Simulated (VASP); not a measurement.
# Tl12H (a cell with a defect) in VASP: a series of runs

Runs on Tl12H (a cell with a defect). Level: PBE. Tasks: single point.

Everything below comes from runs of VASP 6.6.1. Logs are shortened: lines on timing, memory, paths and dates and some standing lists are left out, and cuts for length are marked.

**1. The cell of the first run**

The cell holds a defect, 13 atoms: a = 6.920 Å, b = 10.380 Å, c = 5.533 Å, α = 90.00°, β = 90.00°, γ = 120.00°.

**2. Single point, PBE**

File INCAR:

```
SYSTEM = Tl12H
ALGO = Normal ; EDIFF = 1E-6
ENCUT = 520 ; GGA = PE
ISIF = 2 ; ISMEAR = -1
LASPH = .TRUE. ; LCHARG = .TRUE.
LELF = .TRUE. ; LREAL = .FALSE.
LVHAR = .TRUE. ; LWAVE = .FALSE.
NBANDS = 90 ; NELM = 100
PREC = Accurate ; SIGMA = 0.05
```

File KPOINTS:

```
k-points
0
G
  2 1 2
  0 0 0
```

File POSCAR:

```
Tl12H
1.0
    6.9200000000      0.0000000000      0.0000000000
   -5.1900000000      8.9893440000      0.0000000000
    0.0000000000      0.0000000000      5.5325400000
Tl H
12 1
Direct
   -0.0172393196     -0.0120031006     -0.0122547691
    0.1606150220      0.2329202220      0.4589754435
   -0.0229632306      0.2940259044     -0.0354267660
    0.1912662360      0.5591064265      0.4565714843
    0.0025945138      0.6560990435      0.0562851782
    0.1848894560      0.9125693710      0.4767430511
    0.4515413734     -0.0137829857     -0.0097785104
    0.6470128611      0.2248996145      0.5136700322
    0.5278360261      0.3461320426      0.0054224642
    0.7225068207      0.5751921386      0.5042349445
    0.4987063019      0.6664446260      0.0538992940
    0.6525845229      0.8914999804      0.5334258767
    0.3103715106      0.6684914939      0.7330990829
```

Potentials or basis: VASP PAW PBE potentials, release 64 (Tl_d, H).

On the command line:

```sh
$ cat potpaw_PBE.64/Tl_d/POTCAR potpaw_PBE.64/H/POTCAR > POTCAR
$ mpirun -np 1 vasp_std > vasp.out
```

OUTCAR:

```text
SYSTEM = Tl12H
   EDIFF = 1E-6
   ENCUT = 520
   GGA = PE
   ISIF = 2
   ISMEAR = -1
   LASPH = .TRUE.
   LREAL = .FALSE.
   NELM = 100
   PREC = Accurate

 ion  position               nearest neighbor table
   1  0.983  0.988  0.988-   3 3.20  12 3.20   7 3.25   6 3.31  11 3.36   2 3.41   6 3.41   5 3.54
                            12 3.61   2 3.66   7 3.67   9 3.75
   2  0.161  0.233  0.459-   3 3.21   3 3.26   4 3.28   9 3.34   1 3.41   6 3.41   8 3.42   8 3.53
                            12 3.55   1 3.66  10 3.74   9 3.74
   3  0.977  0.294  0.965-   1 3.20   2 3.21   8 3.21   2 3.26   9 3.42   7 3.44   9 3.58   4 3.62
                             8 3.65   4 3.69   5 3.71  11 3.78
   4  0.191  0.559  0.457-  13 1.84  11 2.89   5 2.99   2 3.28  10 3.34  12 3.36  10 3.61   3 3.62
                             8 3.64   3 3.69   6 3.69  11 3.78   5 3.88
   5  0.003  0.656  0.056-   4 2.99  10 3.00   9 3.26   6 3.28   7 3.30  11 3.38  10 3.49   1 3.54
                            11 3.54   3 3.71   4 3.88   6 3.95
   6  0.185  0.913  0.477-   7 3.13   8 3.23   7 3.26   5 3.28   1 3.31  10 3.36  12 3.37   2 3.41
                             1 3.41  12 3.59   4 3.69   5 3.95
   7  0.452  0.986  0.990-   6 3.13   1 3.25   6 3.26  12 3.26   5 3.30   8 3.40   3 3.44   9 3.50
                            11 3.51   8 3.61  12 3.65   1 3.67
   8  0.647  0.225  0.514-   3 3.21   6 3.23   9 3.27   9 3.35   7 3.40  10 3.41   2 3.42  12 3.48
                             2 3.53   7 3.61   4 3.64   3 3.65
   9  0.528  0.346  0.005-   5 3.26   8 3.27   2 3.34   8 3.35   3 3.42  11 3.44  10 3.45  10 3.46
                             7 3.50   3 3.58   2 3.74   1 3.75
  10  0.723  0.575  0.504-   5 3.00  11 3.31   4 3.34   6 3.36   8 3.41   9 3.45   9 3.46   5 3.49
                            12 3.55   4 3.61   2 3.74  11 3.74
  11  0.499  0.666  0.054-  13 2.21   4 2.89  10 3.31  12 3.34   1 3.36   5 3.38   9 3.44   7 3.51
                            12 3.52   5 3.54  10 3.74   3 3.78   4 3.78
  12  0.653  0.891  0.533-   1 3.20   7 3.26  11 3.34   4 3.36   6 3.37   8 3.48  11 3.52  10 3.55
                             2 3.55   6 3.59   1 3.61   7 3.65
  13  0.310  0.668  0.733-   4 1.84  11 2.21

  LATTYP: Found a simple monoclinic cell.
 ALAT       =     6.9200000000
 B/A-ratio  =     0.7995000000
 C/A-ratio  =     1.3228756993
 COS(beta)  =    -0.1889822302

  Lattice vectors:

 A1 = (   6.9200000000,   0.0000000000,   0.0000000000)
 A2 = (   0.0000000000,   0.0000000000,   5.5325400000)
 A3 = (  -1.7300000000,  -8.9893440000,   0.0000000000)

Analysis of symmetry for initial positions (statically):
=====================================================================
 Subroutine PRICEL returns:
 Original cell was already a primitive cell.

 Routine SETGRP: Setting up the symmetry group for a
 simple monoclinic supercell.

 Subroutine GETGRP returns: Found  1 space group operations
 (whereof  1 operations were pure point group operations)
 out of a pool of  4 trial point group operations.

The static configuration has the point symmetry C_1 .

Analysis of symmetry for dynamics (positions and initial velocities):
=====================================================================
 Subroutine PRICEL returns:
 Original cell was already a primitive cell.

 Routine SETGRP: Setting up the symmetry group for a
 simple monoclinic supercell.

 Subroutine GETGRP returns: Found  1 space group operations
 (whereof  1 operations were pure point group operations)
 out of a pool of  4 trial point group operations.

The dynamic configuration has the point symmetry C_1 .

 Subroutine INISYM returns: Found  1 space group operations
 (whereof  1 operations are pure point group operations),
 and found     1 'primitive' translations

----------------------------------------------------------------------------------------

                                     Primitive cell

  volume of cell :     344.1586

  direct lattice vectors                    reciprocal lattice vectors
     6.920000000  0.000000000  0.000000000     0.144508671  0.083432117  0.000000000
    -5.190000000  8.989344000  0.000000000     0.000000000  0.111242823  0.000000000
     0.000000000  0.000000000  5.532540000     0.000000000  0.000000000  0.180748806

  length of vectors
     6.920000000 10.380000267  5.532540000     0.166864238  0.111242823  0.180748806

  position of ions in fractional coordinates (direct lattice)
     0.982760680  0.987996899  0.987745231
     0.160615022  0.232920222  0.458975444
     0.977036769  0.294025904  0.964573234
     0.191266236  0.559106427  0.456571484
     0.002594514  0.656099043  0.056285178
     0.184889456  0.912569371  0.476743051
     0.451541373  0.986217014  0.990221490
     0.647012861  0.224899615  0.513670032
     0.527836026  0.346132043  0.005422464
     0.722506821  0.575192139  0.504234944
     0.498706302  0.666444626  0.053899294
     0.652584523  0.891499980  0.533425877
     0.310371511  0.668491494  0.733099083

  ion indices of the primitive-cell ions
   primitive index   ion index
                 1           1
                 2           2
                 3           3
                 4           4
                 5           5
                 6           6
                 7           7
                 8           8
                 9           9
                10          10
                11          11
                12          12
                13          13

----------------------------------------------------------------------------------------

 KPOINTS: k-points

Automatic generation of k-mesh.
 Grid dimensions read from file:
 generate k-points for:    2    1    2

 Generating k-lattice:

  Cartesian coordinates                     Fractional coordinates (reciprocal lattice)
     0.072254335  0.041716058  0.000000000     0.500000000  0.000000000  0.000000000
     0.000000000  0.111242823  0.000000000     0.000000000  1.000000000  0.000000000
     0.000000000  0.000000000  0.090374403     0.000000000  0.000000000  0.500000000

  Length of vectors
     0.083432119  0.111242823  0.090374403

  Shift w.r.t. Gamma in fractional coordinates (k-lattice)
     0.000000000  0.000000000  0.000000000

 Subroutine IBZKPT returns following result:
 ===========================================

 Found      4 irreducible k-points:

 Following reciprocal coordinates:
            Coordinates               Weight
  0.000000  0.000000  0.000000      1.000000
  0.500000 -0.000000  0.000000      1.000000
  0.000000  0.000000  0.500000      1.000000
  0.500000 -0.000000  0.500000      1.000000
   k-points           NKPTS =      4   k-points in BZ     NKDIM =      4   number of bands    NBANDS=     90
   number of dos      NEDOS =    301   number of ions     NIONS =     13
   total plane-waves  NPLWV = 181440
   dimension x,y,z NGX =    54 NGY =   80 NGZ =   42
   dimension x,y,z NGXF=   108 NGYF=  160 NGZF=   84
   ions per type =              12   1
   NGX,Y,Z   is equivalent  to a cutoff of  12.97, 12.81, 12.62 a.u.
   NGXF,Y,Z  is equivalent  to a cutoff of  25.95, 25.63, 25.24 a.u.
 SYSTEM =  Tl12H
   PREC   = accura    normal or accurate (medium, high low for compatibility)
   ISTART =      0    job   : 0-new  1-cont  2-samecut
   ICHARG =      2    charge: 1-file 2-atom 10-const
   ISPIN  =      1    spin polarized calculation?
   LNONCOLLINEAR =      F non collinear calculations
   LSORBIT =      F    spin-orbit coupling
   LASPH  =      T    aspherical Exc in radial PAW
   ENCUT  =  520.0 eV  38.22 Ry    6.18 a.u.  12.87 19.30 10.29*2*pi/ulx,y,z
   NELM   =    100;   NELMIN=  2; NELMDL= -5     # of ELM steps
   EDIFF  = 0.1E-05   stopping-criterion for ELM
   LREAL  =      F    real-space projection
   EDIFFG = 0.1E-04   stopping-criterion for IOM
   NSW    =      0    number of steps for IOM
   IBRION =     -1    ionic relax: 0-MD 1-quasi-New 2-CG
   NFREE  =      0    steps in history (QN), initial steepest desc. (CG)
   ISIF   =      2    stress and relaxation
   ISYM   =      2    0-nonsym 1-usesym 2-fastsym
   POTIM  = 0.5000    time-step for ionic-motion
   TEBEG  =    0.0;   TEEND  =   0.0 temperature during run
   PSTRESS=    0.0 pullay stress
   NELECT =     157.0000    total number of electrons
   NUPDOWN=      -1.0000    fix difference up-down
   EMIN   =  10.00;   EMAX   =-10.00  energy-range for DOS
   EFERMI =   0.00;   METHOD = LEGACY
   ISMEAR =    -1;   SIGMA  =   0.05  broadening in eV -4-tet -1-fermi 0-gaus
   EFERMI_NEDOS =   21; number of points for ismear=-14 and -15
   IALGO  =     38    algorithm
   IMIX   =      4    mixing-type and parameters
     AMIX     =   0.40;   BMIX     =  1.00
     AMIX_MAG =   1.60;   BMIX_MAG =  1.00
  volume/ion in A,a.u.               =      26.47       178.65
  Fermi-wavevector in a.u.,A,eV,Ry     =   1.260246  2.381519 21.609028  1.588219
  Thomas-Fermi vector in A             =   2.393765
   LORBIT       =      0    0 simple, 1 ext, 2 COOP (PROOUT), +10 PAW based schemes
   GGA     = PE    functional components
[... 5 lines left out ...]
 non-spin polarized calculation
  energy-cutoff  :      520.00
  volume of cell :      344.16
 maximum number of plane-waves:      9276
 NGX is ok and might be reduce to    54
   NGX = 25   NGY = 39   NGZ = 21

 number of electron     156.9999998 magnetization

 Free energy of the ion-electron system (eV)
  ---------------------------------------------------
  ext. energy  EPLUGINS =         0.00000000
  ---------------------------------------------------
  free energy    TOTEN  =       -28.00576799 eV

  energy without entropy =      -27.98090259  energy(sigma->0) =      -27.99333529

 E-fermi :   6.8609     XC(G=0): -10.1995

 val. band max:        6.7522365076   @ k =   0.5000  -0.0000   0.5000
 cond. band min:       6.9997704796   @ k =   0.0000   0.0000   0.0000
 fundamental gap:      0.2475339720
 Fermi energy:         6.8609378258

 k-point     1 :       0.0000    0.0000    0.0000
  band No.  band energies     occupation
      1      -5.5303      2.00000
      2      -5.4958      2.00000
      3      -5.4589      2.00000
      4      -5.4212      2.00000
      5      -5.3927      2.00000
      6      -5.3536      2.00000
[... 82 lines left out ...]
     89       9.5511      0.00000
     90       9.9415      0.00000

 k-point     2 :       0.5000   -0.0000    0.0000
  band No.  band energies     occupation
      1      -5.5318      2.00000
      2      -5.4489      2.00000
      3      -5.4223      2.00000
      4      -5.3761      2.00000
      5      -5.3351      2.00000
      6      -5.3003      2.00000
[... 82 lines left out ...]
     89       9.6225      0.00000
     90       9.8557      0.00000

 k-point     3 :       0.0000    0.0000    0.5000
  band No.  band energies     occupation
      1      -5.5464      2.00000
      2      -5.5251      2.00000
      3      -5.4554      2.00000
      4      -5.3973      2.00000
      5      -5.3743      2.00000
      6      -5.3304      2.00000
[... 82 lines left out ...]
     89      10.9790      0.00000
     90      11.5229      0.00000

 k-point     4 :       0.5000   -0.0000    0.5000
  band No.  band energies     occupation
      1      -5.5257      2.00000
      2      -5.5217      2.00000
      3      -5.4115      2.00000
      4      -5.3655      2.00000
      5      -5.3270      2.00000
      6      -5.2899      2.00000
[... 82 lines left out ...]
     89      10.4367      0.00000
     90      10.8063      0.00000

------------------------ aborting loop because EDIFF is reached ----------------------------------------

  FORCE on cell =-STRESS in cart. coord.  units (eV):
  Direction    XX          YY          ZZ          XY          YZ          ZX
  --------------------------------------------------------------------------------------
  -------------------------------------------------------------------------------------
  Total        2.7225284     13.8209176     15.7075565     -8.1119449      1.3232327     -0.8286400
  in kB       12.6743105     64.3411475     73.1241038    -37.7639070      6.1601054     -3.8576054
  external PRESSURE =      50.0465206 kB  Pullay stress =       0.0000000 kB

 VOLUME and BASIS-vectors are now :
 -----------------------------------------------------------------------------
  energy-cutoff  :      520.00
  volume of cell :      344.16
      direct lattice vectors                 reciprocal lattice vectors
     6.920000000  0.000000000  0.000000000     0.144508671  0.083432117  0.000000000
    -5.190000000  8.989344000  0.000000000     0.000000000  0.111242823  0.000000000
     0.000000000  0.000000000  5.532540000     0.000000000  0.000000000  0.180748806

 POSITION                                       TOTAL-FORCE (eV/Angst)
 -----------------------------------------------------------------------------------
      1.67300      8.88144      5.46474         0.018641     -0.072752      0.069730
     -0.09740      2.09380      2.53930         0.097059      0.087623      0.328795
      5.23510      2.64310      5.33654        -0.074661      0.286656      0.108896
     -1.57820      5.02600      2.52600        -0.144769     -1.211650      0.392864
     -3.38720      5.89790      0.31140        -0.103741      0.216019     -1.159355
     -3.45680      8.20340      2.63760        -0.315644     -0.033705      0.329379
     -1.99380      8.86544      5.47844         0.284391     -0.097263      0.088570
      3.31010      2.02170      2.84190         0.227684      0.296878     -0.239338
      1.85620      3.11150      0.03000        -0.216840      0.279070     -0.295504
      2.01450      5.17060      2.78970        -0.502247     -0.306044      1.079908
     -0.00780      5.99090      0.29820         0.485471      0.008334     -0.955534
     -0.11100      8.01400      2.95120         0.260477      0.152067     -0.378987
     -1.32170      6.00930      4.05590        -0.015823      0.394768      0.630576
 -----------------------------------------------------------------------------------
    total drift:                               -0.000139     -0.000134     -0.000230

  FREE ENERGIE OF THE ION-ELECTRON SYSTEM (eV)
  ---------------------------------------------------
  free  energy   TOTEN  =       -28.0057679944 eV

  energy  without entropy=      -27.9809025882  energy(sigma->0) =      -27.99333529
```

It took 1.8 min on 1 thread of Intel Xeon Platinum 8488C (Sapphire Rapids), shared host; peak memory 0.46 GiB.

Results:

- Free energy: -28.0058 eV
- Pressure: 5.0 GPa
- Largest force: 1.282 eV/Å
- Band gap on the k mesh: zero (an odd number of electrons rules out a gap without spin polarisation)

Forces on the atoms (eV/Å):
```
Tl   0.019 -0.073  0.070
Tl   0.097  0.088  0.329
Tl  -0.075  0.287  0.109
Tl  -0.145 -1.212  0.393
Tl  -0.104  0.216 -1.159
Tl  -0.316 -0.034  0.329
Tl   0.284 -0.097  0.089
Tl   0.228  0.297 -0.239
Tl  -0.217  0.279 -0.296
Tl  -0.502 -0.306  1.080
Tl   0.485  0.008 -0.956
Tl   0.260  0.152 -0.379
H   -0.016  0.395  0.631
```

Levels at points of the mesh, in eV from the Fermi level:
| k point | band 74 | band 75 | band 76 | band 77 | band 78 | band 79 | band 80 | band 81 | band 82 | band 83 |
| --- | --- | --- | --- | --- | --- | --- | --- | --- | --- | --- |
| (0.00, 0.00, 0.00) | -1.95 | -1.16 | -0.95 | -0.79 | -0.71 | -0.64 | -0.39 | 0.14 | 0.32 | 0.66 |
| (0.50, 0.00, 0.00) | -1.72 | -1.54 | -1.44 | -1.41 | -0.92 | 0.22 | 0.41 | 0.56 | 0.74 | 0.92 |
| (0.00, 0.00, 0.50) | -2.70 | -1.82 | -1.50 | -1.41 | -1.13 | -0.18 | 0.15 | 0.24 | 0.57 | 1.60 |
| (0.50, 0.00, 0.50) | -1.59 | -1.28 | -1.12 | -0.11 | 0.38 | 0.49 | 0.81 | 0.99 | 1.13 | 1.21 |

Caveat: the k points lie up to 0.63 Å⁻¹ apart, too coarse for converged energies and pressures of a metal; the atoms stand as in a frame of molecular dynamics; spin-orbit coupling is left out, which moves the levels of the heavy elements.

(Continued in part 2 of 2.)
